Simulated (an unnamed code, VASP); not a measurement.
# SiTe2: VASP beside the unnamed code

Aim: how closely do two programs agree when they are given the same cell, functional and k mesh? The cell is generated by rule, not measured, and may not be a known phase. The cell is taken from a series of runs on this material, whose earlier steps may have relaxed, scaled, displaced or heated it; both programs get it as it stands.

Calculated with the unnamed code; plane waves, with VASP 6.6.1 beside it; PBEsol.

## 1. The structure

The structure is cubic, space group Fm-3m (No. 225). Conventional cell: a = 6.825 Å, b = 6.825 Å, c = 6.825 Å, α = 90.00°, β = 90.00°, γ = 90.00°. Nearest to Si lie 8 Te at 2.96 Å. Nearest to Te lie 4 Si at 2.96 Å. Farther neighbours and most contacts between anions are not listed.

## 2. The unnamed code: relaxation of cell and atoms, PBEsol, pair 1

The unnamed code runs on its default PAW (the set named soft_2) files.

The relaxed volume is the usual yardstick between codes: in a stiff, nearly cubic crystal its relative difference is about their pressure difference at one cell divided by the bulk modulus.

File input.yaml:

```yaml
crystal:
  lattice:
    - [0.0, 3.4124932905, 3.4124932905]
    - [3.4124932905, 0.0, 3.4124932905]
    - [3.4124932905, 3.4124932905, 0.0]
  atoms:
    - { symbol: Si, position: [0.0, 0.0, 0.0] }
    - { symbol: Te, position: [0.25, 0.25, 0.25] }
    - { symbol: Te, position: [0.75, 0.75, 0.75] }
kpoints:
  mp_grid: { grid: [10, 10, 10] }
hamiltonian:
  xc: pbesol
scf:
  occupations: { method: gaussian, width: 0.1 }
output:
  forces: true
  stress: true
  eigenvalues: true
  write_density: true
  write_potential: true
  elf: true
  volumetric_format: npy
relax:
  adjacent_minimum: "off"
  f_tol: 0.005
  max_steps: 80
  cell: { stress_tol: 0.05 }
```

The run is started by

```
$ dft run input.yaml --threads 4 --pin off --max-ram 7168MiB --backend cpu --events-out ev --progress --plain --runs-dir out
```

Numbers of over 12 decimals in the logs are rounded to 6 here.

Output:

```text
Engine: dft, aarch64-unknown-linux-gnu
Pseudopotentials: kind: paw
Pseudopotential: Si, paw, valence charge 4, recommended cutoff 420 eV (normal), Si.paw
Pseudopotential: Te, paw, valence charge 16, recommended cutoff 420 eV (normal), Te.paw
Functional definition: PBEsol
  exchange = pbesol_x
  correlation = pbesol_c
Crystal: 3 atoms, lattice volume = 79.478 Å³
Basis set: ecut = 420 eV, 1471 PW (Γ), exchange–correlation on 72×72×72 points (8 copies of the dense FFT grid, shifted against one another)
Bands: 22, of which v1, the nominal top of the filled ones, is band 18 counted from 1 (17 counted from 0)
Symmetry: 48 space group operations
Space group: Fm-3m (ITA 225), of the structure as read, at distance tolerance 4.3e-5 Å
k-points: 47 of 1000
Non-local potential: Si, projectors of the file, l = 0: 2, l = 1: 2, l = 2: 2
Non-local potential: Te, projectors of the file, l = 0: 2, l = 1: 2, l = 2: 2, l = 3: 2
PAW form: soft (Blöchl's): semilocal exchange-correlation on the pseudo side does not see the compensation charge
PAW frozen core: Si, regenerated for the run's functional, and the local potential with it (the file was generated under x = pbe(κ = 0.804, μ = 0.219515), c = pbe(β = 0.066725))
PAW frozen core: Te, regenerated for the run's functional, and the local potential with it (the file was generated under x = pbe(κ = 0.804, μ = 0.219515), c = pbe(β = 0.066725))
PAW one-centre angular grid: Si, 110 points (default); XC on 64 Gauss nodes
PAW one-centre angular grid: Te, 590 points (default); XC on 64 Gauss nodes
Initial density: superposition of atomic densities (neutral atoms: chi_scale 0, normalization atom), corrected by the library's trained network
Initial wavefunctions: pseudopotential atomic-orbital guess
Functional: x = pbesol(κ = 0.804, μ = 0.123457), c = pbesol(β = 0.046)
SCF iter   1: F=—  HF=-14423.369639 eV  |F-HF|=—  |Δ(HF+E_count)|=         —  Δρ=2.51e-3  dr2=1.04e-2  ethr=1.77e-3  ⟨swp⟩=6.3  Hψ=4922  notcnv=0
preconditioner: auto → LDOS  [metal: Δε(μ)=0.029 eV  Ē_g=7.846 eV  σ=0.100 eV  W_gap=0.16  n_scr=14 (ndim 8)  ℏωp=16.7 eV  f_vac=0.027  D(μ)=1.72/eV (n_scr^D=14)  β→1.0]
SCF iter   2: F=—  HF=-14423.366345 eV  |F-HF|=—  |Δ(HF+E_count)|=   3.29e-3  Δρ=3.75e-4  dr2=8.55e-5  ethr=2.89e-5  ⟨swp⟩=2.0  Hψ=1802  notcnv=0
SCF iter   3: F=—  HF=-14423.366405 eV  |F-HF|=—  |Δ(HF+E_count)|=   6.05e-5  Δρ=6.89e-5  dr2=7.62e-6  ethr=2.37e-7  ⟨swp⟩=3.0  Hψ=1902  notcnv=0
SCF iter   4: F=—  HF=-14423.366407 eV  |F-HF|=—  |Δ(HF+E_count)|=   1.48e-6  Δρ=3.83e-5  dr2=1.14e-6  ethr=2.12e-8  ⟨swp⟩=2.0  Hψ=1875  notcnv=0
iter 5 did not close the SCF: its close was put off for the readings that it lacked (scf_convergence_deferred on its scf_iter line)
SCF iter   5: F=-14423.366406 eV  HF=-14423.366406 eV  |F-HF|=2.07e-10  |Δ(HF+E_count)|=   5.56e-7  Δρ=4.83e-6  dr2=3.33e-8  ethr=3.16e-9  ⟨swp⟩=2.0  Hψ=1874  notcnv=0
SCF iter   6: F=-14423.366406 eV  HF=-14423.366406 eV  |F-HF|=2.91e-11  |Δ(HF+E_count)|=   6.40e-9  Δρ=7.09e-7  dr2=6.14e-10  ethr=9.26e-11  ⟨swp⟩=7.7  Hψ=6579  notcnv=0
SCF 1 converged in 6 iterations: F = -14423.366406 eV  dr2 = 6.14e-10
  greatest PAW one-centre occupation: 0.998 electrons in one spin orbital (limit 2), on the Te atom at site 2 (counted from 0), in its partial waves of l = 2
relax step   1: F+E_penalty+E_count = -14423.36640633 eV  Δ(F+E_penalty+E_count) = +0.000e0 eV  max|allowed force component| = 6.939e-18 eV/Å  Δτ_max = 0.0000 Å  P = +0.101 GPa  Ω = 79.478 Å³  (6 SCF iters, dr2 threshold 1.00e-7 eV, accepted)
[...]
relax step   2: F+E_penalty+E_count = -14423.36640823 eV  Δ(F+E_penalty+E_count) = -1.903e-6 eV  max|allowed force component| = 1.773e-17 eV/Å  Δτ_max = 0.0000 Å  P = -0.040 GPa  Ω = 79.686 Å³  energy of the carried Pulay correction = -3.736e-5 eV  (3 SCF iters, dr2 threshold 2.53e-8 eV, accepted)
[...]
relax step   3: F+E_penalty+E_count = -14423.36644607 eV  Δ(F+E_penalty+E_count) = -3.783e-5 eV  max|allowed force component| = 1.619e-17 eV/Å  Δτ_max = 0.0000 Å  P = -0.040 GPa  Ω = 79.686 Å³  stress off target by 3.98e-2 GPa  SCF on the basis re-selected at this cell (its energy is not comparable with the rows above)  (4 SCF iters)
basis re-selected at this cell: Δ(F+E_penalty+E_count) = -3.783e-5 eV, ΔP = -0.000 GPa vs the last step (what re-selecting the basis moved, of the pressure what is left beyond the Pulay correction that the steps carried, after the strain that the cell walked since its last selection, with what the two solves' SCF thresholds leave and, on support functions, any second-order correction that the steps lacked; it is no m [...]
SCF converged after 4 iterations
Free energy (F): -14423.366446 eV
Harris-Foulkes:  -14423.366446 eV  (|F-HF|=1.46e-11)
Internal energy: -14423.358006 eV  (E = F + TS)
E sigma→0 (E₀):  -14423.362226 eV
Entropy (-TS):   -0.008440 eV (-2.813 meV/atom)
Fermi energy:    9.453853 eV
--- Per-component energies (eV) ---
  E_band       = -489.321975
  E_kinetic    = 400.173607
  E_local      = -2536.753174  (includes V_loc(G=0)·N_el)
  E_nonlocal   = -589.889120
  E_hartree    = 1626.795920
  E_xc         = -301.770269
  E_vxc        = -255.419723  (∫ρ·V_xc dr)
  E_paw        = -9666.707379  (= ΣΔE_a)
  E_vpaw       = -761.025299  (= ΣTr[D̂ρ^β])
  E_aug_tail   = -0.000366  (compensation charges beyond the density's cutoff)
  E_ewald      = -3355.988416
  E_core_change = 0.781191  (= ΣΔE_core)
  E_smearing   = -0.008440  (= −TS)
  E_closure    = 0.000000  (closes the sum)
  Σ components = -14423.366446   (vs F -14423.366446, Δ=0.00e0)
--- Forces (eV/Å), atoms counted from 1 ---
  atom   1  Si     0.00000000    -0.00000000     0.00000000
  atom   2  Te     0.00000000    -0.00000000     0.00000000
  atom   3  Te     0.00000000     0.00000000    -0.00000000
  max |Σ_I F_I| component: 1.04e-17 eV/Å
--- Stress (GPa, compression-positive) ---
       -0.039768      -0.000000      -0.000000
       -0.000000      -0.039768      -0.000000
       -0.000000      -0.000000      -0.039768
  P = ⅓ Tr σ = -0.0398 GPa (-0.398 kbar)
--- Band table (eV; the first three rows and the last of 47) ---
  k-point 0: bands = [... 14 lower, 5.9892, 5.9892, 7.4867, 7.4867, 7.4867, 10.9623, 10.9623, 10.9623]
  k-point 1: bands = [... 14 lower, 5.9357, 5.9530, 7.4935, 7.4935, 8.2612, 10.8962, 10.8962, 10.9155]
  k-point 2: bands = [... 14 lower, 5.8283, 6.1875, 7.4255, 7.4255, 9.3843, 10.9770, 10.9770, 11.1537]
  k-point 46: bands = [... 14 lower, 5.6604, 7.2432, 8.2076, 10.5268, 11.1283, 11.1853, 12.8948, 13.1469]
--- Relaxed structure (2 steps of the walk, 2 accepted, 1 SCFs on fresh bases) ---
  F+E_penalty+E_count = -14423.36644607 eV   max|allowed force component| = 1.619e-17 eV/Å   (the final SCF, on the basis selected at the relaxed cell)
  cell:  # Å, volume = 79.6860 Å³
    - [0, 3.415472, 3.415472]
    - [3.415472, 0, 3.415472]
    - [3.415472, 3.415472, 0]
  atoms:
    - { symbol: Si, position: [0, 0, 0] }
    - { symbol: Te, position: [0.25, 0.25, 0.25] }
    - { symbol: Te, position: [0.750000, 0.750000, 0.750000] }
```

The job ended after 3.9 s (4 threads of Arm Neoverse V2, shared host).

## 3. VASP: relaxation of cell and atoms, PBEsol, pair 1

The same cell, functional, mesh and smearing now go to VASP, with its own data sets.

Lines of VASP's logs that name or quote its potential files are left out.

File INCAR:

```
SYSTEM = SiTe2
PREC = Accurate
ENCUT = 500
EDIFF = 1E-07
NELM = 120
ISMEAR = 0
SIGMA = 0.1
LREAL = .FALSE.
ALGO = Normal
GGA = PS
NBANDS = 14
LORBIT = 11
LWAVE = .FALSE.
LCHARG = .FALSE.
ISIF = 3
IBRION = 2
NSW = 80
EDIFFG = -0.005
LASPH = .TRUE.
GGA_COMPAT = .FALSE.
NELMIN = 4
KPAR = 2
```

File POSCAR:

```
SiTe2
1.0
    0.0000000000      3.4124930000      3.4124930000
    3.4124930000      0.0000000000      3.4124930000
    3.4124930000      3.4124930000      0.0000000000
Si Te
1 2
Direct
    0.0000000000      0.0000000000      0.0000000000
    0.2500000000      0.2500000000      0.2500000000
    0.7500000000      0.7500000000      0.7500000000
```

File KPOINTS:

```
Automatic mesh
0
Gamma
10 10 10
0 0 0
```

Potentials, in the order of the species: Si and Te (PBE family, release 64).

The run is started by

```
$ mpirun -np 2 vasp_std
```

Output:

```text
[banner, memory and clock lines left out]
running    2 mpi-ranks, on    1 nodes
 distrk:  each k-point on    1 cores,    2 groups
 distr:  one band on    1 cores,    1 groups

 POSCAR found type information on POSCAR SiTe
 POSCAR found :  2 types and       3 ions
|                                                                             |
|               ----> ADVICE to this user running VASP <----                  |
|                                                                             |
|     You enforced a specific xc type in the INCAR file but a different       |
|     [... a line on the potential file left out ...]
|     I HOPE YOU KNOW WHAT YOU ARE DOING!                                     |
|                                                                             |

 LDA part: xc-table for (Slater+PW92), standard interpolation
 POSCAR, INCAR and KPOINTS ok, starting setup
 FFT: planning ... GRIDC
 FFT: planning ... GRID_SOFT
 FFT: planning ... GRID
 WAVECAR not read
 entering main loop
       N       E                     dE             d eps       ncg     rms          rms(c)
DAV:   1     0.508921675673E+02    0.50892E+02   -0.56872E+03  1316   0.875E+02
DAV:   2    -0.829151183282E+01   -0.59184E+02   -0.54987E+02  1704   0.135E+02
DAV:   3    -0.116406860277E+02   -0.33492E+01   -0.32888E+01  1592   0.332E+01
DAV:   4    -0.116980821308E+02   -0.57396E-01   -0.57380E-01  1762   0.516E+00
DAV:   5    -0.116991441837E+02   -0.10621E-02   -0.10620E-02  1712   0.652E-01    0.104E+01
DAV:   6    -0.116621429200E+02    0.37001E-01   -0.27594E-02  1592   0.100E+00    0.629E+00
DAV:   7    -0.116517699002E+02    0.10373E-01   -0.24336E-02  1640   0.862E-01    0.566E-01
DAV:   8    -0.116510424897E+02    0.72741E-03   -0.26883E-03  1508   0.350E-01    0.244E-01
DAV:   9    -0.116510727975E+02   -0.30308E-04   -0.31642E-04  1710   0.979E-02    0.190E-01
DAV:  10    -0.116510630968E+02    0.97007E-05   -0.15528E-05  1562   0.244E-02    0.336E-02
DAV:  11    -0.116510632614E+02   -0.16460E-06   -0.14218E-06  1652   0.760E-03    0.133E-02
DAV:  12    -0.116510635016E+02   -0.24023E-06   -0.71475E-08  1216   0.176E-03    0.158E-03
DAV:  13    -0.116510635858E+02   -0.84142E-07   -0.84782E-08  1130   0.167E-03
   1 F= -.11651064E+02 E0= -.11646887E+02  d E =-.116511E+02
 curvature:   0.00 expect dE= 0.000E+00 dE for cont linesearch  0.000E+00
 trial: gam= 0.00000 g(F)=  0.316E-48 g(S)=  0.308E-03 ort = 0.000E+00 (trialstep = 0.100E+01)
 search vector abs. value=  0.308E-03
 bond charge predicted
       N       E                     dE             d eps       ncg     rms          rms(c)
DAV:   1    -0.116516364190E+02   -0.57292E-03   -0.10188E-02  1382   0.467E-01    0.124E-01
DAV:   2    -0.116513017612E+02    0.33466E-03   -0.47254E-04  1394   0.132E-01    0.682E-02
DAV:   3    -0.116511887021E+02    0.11306E-03   -0.17128E-04  1496   0.620E-02    0.357E-02
DAV:   4    -0.116511697966E+02    0.18906E-04   -0.23124E-05  1584   0.230E-02    0.538E-02
DAV:   5    -0.116511675614E+02    0.22351E-05   -0.41112E-06  1832   0.104E-02    0.244E-02
DAV:   6    -0.116511676742E+02   -0.11280E-06   -0.43113E-07  1424   0.352E-03    0.933E-04
DAV:   7    -0.116511676491E+02    0.25131E-07   -0.22171E-08   772   0.997E-04
   2 F= -.11651168E+02 E0= -.11646957E+02  d E =-.104063E-03
 trial-energy change:   -0.000104  1 .order   -0.000108   -0.000308    0.000092
 step:   0.7594(harm=  0.7691)  dis= 0.00000  next Energy=   -11.651179 (dE=-0.115E-03)
 bond charge predicted
       N       E                     dE             d eps       ncg     rms          rms(c)
DAV:   1    -0.116512048079E+02   -0.37134E-04   -0.58867E-04  1388   0.112E-01    0.299E-02
DAV:   2    -0.116511856490E+02    0.19159E-04   -0.27209E-05  1370   0.316E-02    0.160E-02
DAV:   3    -0.116511796819E+02    0.59671E-05   -0.10020E-05  1514   0.150E-02    0.882E-03
DAV:   4    -0.116511789102E+02    0.77168E-06   -0.12970E-06  1554   0.547E-03    0.130E-02
DAV:   5    -0.116511788305E+02    0.79710E-07   -0.20781E-07  1146   0.249E-03
   3 F= -.11651179E+02 E0= -.11646977E+02  d E =-.115245E-03
 curvature:  -0.38 expect dE=-0.577E-07 dE for cont linesearch -0.577E-07
 trial: gam=-0.02162 g(F)=  0.339E-47 g(S)=  0.150E-06 ort = 0.680E-05 (trialstep = 0.952E+00)
 search vector abs. value=  0.174E-09
 reached required accuracy - stopping structural energy minimisation
```

Parts of OUTCAR (step 3):

```text
ion  position               nearest neighbor table
   1  0.000  0.000  0.000-   2 2.96   3 2.96   3 2.96   3 2.96   3 2.96   2 2.96   2 2.96   2 2.96

  LATTYP: Found a face centered cubic cell.
 ALAT       =     6.8249860000

 Subroutine GETGRP returns: Found 48 space group operations
 (whereof 48 operations were pure point group operations)

The static configuration has the point symmetry O_h .

 Found     47 irreducible k-points:

   k-points           NKPTS =     47   k-points in BZ     NKDIM =     47   number of bands    NBANDS=     14

   dimension x,y,z NGX =    36 NGY =   36 NGZ =   36
   dimension x,y,z NGXF=    72 NGYF=   72 NGZF=   72

   ENCUT  =  500.0 eV  36.75 Ry    6.06 a.u.   8.80  8.80  8.80*2*pi/ulx,y,z

   NELECT =      16.0000    total number of electrons

 k-points in reciprocal lattice and weights: Automatic mesh
   0.00000000  0.00000000  0.00000000       0.001
   0.10000000  0.00000000  0.00000000       0.008
   0.20000000  0.00000000  0.00000000       0.008
   0.30000000  0.00000000  0.00000000       0.008
   0.40000000  0.00000000  0.00000000       0.008
   0.50000000  0.00000000  0.00000000       0.004
   0.10000000  0.10000000  0.00000000       0.006
   0.20000000  0.10000000  0.00000000       0.024
   0.30000000  0.10000000  0.00000000       0.024
[...]
-0.30000000  0.40000000  0.20000000       0.024
  -0.30000000  0.50000000  0.20000000       0.012

 average (electrostatic) potential at core
       1 -82.7884       2 -87.6564       3 -87.6564

 E-fermi :   6.9586

 k-point     1 :       0.0000    0.0000    0.0000
  band No.  band energies     occupation
    ...
      5       3.4915      2.00000
      6       3.4915      2.00000
      7       4.9886      2.00000
      8       4.9886      2.00000
      9       4.9886      2.00000
     10       8.4638      0.00000
     11       8.4638      0.00000
     12       8.4638      0.00000
     13      11.0855      0.00000
     14      11.0855      0.00000

 k-point     2 :       0.1000    0.0000    0.0000
  band No.  band energies     occupation
    ...
      5       3.4378      2.00000
      6       3.4562      2.00000
      7       4.9956      2.00000
      8       4.9956      2.00000
      9       5.7646      2.00000
     10       8.3969      0.00000
     11       8.3969      0.00000
     12       8.4169      0.00000
     13      11.5160      0.00000
     14      11.5160      0.00000

 k-point     3 :       0.2000    0.0000    0.0000
  band No.  band energies     occupation
    ...
      5       3.3300      2.00000
      6       3.6920      2.00000
      7       4.9279      2.00000
      8       4.9279      2.00000
      9       6.8891      1.67420
     10       8.4768      0.00000
     11       8.4768      0.00000
     12       8.6548      0.00000
     13      12.5253      0.00000
     14      12.5253      0.00000

  Total        0.0017654      0.0017654      0.0017654      0.0000000      0.0000000      0.0000000
  in kB        0.0354848      0.0354848      0.0354848      0.0000000      0.0000000      0.0000000
  external PRESSURE =       0.0354848 kB  Pullay stress =       0.0000000 kB

  energy-cutoff  :      500.00
  volume of cell :       79.71
      direct lattice vectors                 reciprocal lattice vectors
     0.000000000  3.415820324  3.415820324    -0.146377723  0.146377723  0.146377723
     3.415820324  0.000000000  3.415820324     0.146377723 -0.146377723  0.146377723
     3.415820324  3.415820324 -0.000000000     0.146377723  0.146377723 -0.146377723

 POSITION                                       TOTAL-FORCE (eV/Angst)
 -----------------------------------------------------------------------------------
      0.00000      0.00000      0.00000        -0.000000     -0.000000     -0.000000
      1.70791      1.70791      1.70791         0.000000      0.000000      0.000000
      5.12373      5.12373      5.12373        -0.000000     -0.000000     -0.000000
 -----------------------------------------------------------------------------------
    total drift:                                0.000000      0.000000      0.000000

  FREE ENERGIE OF THE ION-ELECTRON SYSTEM (eV)
  ---------------------------------------------------
  free  energy   TOTEN  =       -11.6511788305 eV

  energy  without entropy=      -11.6427742342  energy(sigma->0) =      -11.64697653

 reached required accuracy - stopping structural energy minimisation

 total charge
# of ion       s       p       d       tot
------------------------------------------
    1        0.941   0.564   0.000   1.505
    2        1.428   1.809   0.053   3.291
    3        1.428   1.809   0.053   3.291
--------------------------------------------------
tot          3.798   4.182   0.107   8.087

[... 3 further parts left out ...]
```

CONTCAR:

```
SiTe2
   1.00000000000000
     0.0000000000000000    3.4158203235677802    3.4158203235677802
     3.4158203235677802    0.0000000000000000    3.4158203235677802
     3.4158203235677802    3.4158203235677802   -0.0000000000000000
  Si              Te
     1     2
Direct
     0.0000000000000000    0.0000000000000000    0.0000000000000000
     0.2500000000000000    0.2500000000000000    0.2500000000000000
     0.7500000000000000    0.7500000000000000    0.7500000000000000
```

The run keeps the 48 symmetry operations of its start, so it cannot find a distortion of lower symmetry.

## 4. Differences

Known differences besides the potentials themselves: the data sets hold 36 valence electrons in the unnamed code (on its default PAW (the set named soft_2) files) and 16 in VASP; the cutoff is 420 eV in the unnamed code and 500 eV in VASP; the unnamed code makes its cores anew for this functional, VASP keeps those of its PBE data sets; the unnamed code adds a Pulay correction to the stress that steers its cell, VASP none. Total energies have different zeros and are not compared.

Compared:

```tsv
quantity	unnamed code	VASP	difference
volume (Å³)	79.69	79.71	-0.03 %
edge a after relaxation, in the typed setting (Å)	4.830	4.831	-0.01 %
```

(Continued in part 2 of 2.)

[Lines on the potential files, build, host, timing and source positions are cut from VASP's logs without a mark.]

[Logs are printed without paths, hosts, clocks, repeated set-up lines and the standing remarks that a program may print on its own settings, such as how far it seeks lower states.]

[Hosts, paths, dates, database ids (printed as entryN), source tags and the programs' standing remarks are cut or masked in the printed files.]

[VASP runs that did not converge can be left out without a line of their own.]
